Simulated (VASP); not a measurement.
Cost and result of VASP (PAW) for the band gap of CsI (CsCl type). Gaps are without spin-orbit coupling. Each level names its cell: its own relaxed one, PBE's, or the starting one. A gap is the smallest over the k-mesh and a band path; hybrids may have named points in place of the path, and GW has the mesh alone. The cost counts the self-consistent run with its band path or extra points (for GW, with the PBE run and the diagonalisation ahead of it), each on the mesh and cut-off of its row, so the ratios hold those differences too. With PBEsol it took about 50 core-seconds. The timings are rough (shared machines, no repeats); factors under 2 mean little.

Unless said otherwise, spin-orbit coupling is left out, though it shifts the bands of the heavy elements here.

```json
[
 {"level": "LDA (own cell)", "k-mesh": "7×7×7", "cut-off (eV)": "520", "band gap (eV)": "3.78", "cost over PBEsol": "within a factor of 2"},
 {"level": "PBEsol (own cell)", "k-mesh": "7×7×7", "cut-off (eV)": "520", "band gap (eV)": "3.81", "cost over PBEsol": "reference"},
 {"level": "r2SCAN (own cell)", "k-mesh": "7×7×7", "cut-off (eV)": "520", "band gap (eV)": "4.49", "cost over PBEsol": "about 4 times"},
 {"level": "SCAN (own cell)", "k-mesh": "7×7×7", "cut-off (eV)": "520", "band gap (eV)": "4.49", "cost over PBEsol": "[?]"}
]
```

Task: Some entries are withheld; supply them.

Result: 
- SCAN (own cell), cost over PBEsol: about 5 times

Left out are levels that failed, ran on another kind of processor or have no fit band path; at most nine are shown.

The compound is CsI in the CsCl type structure.
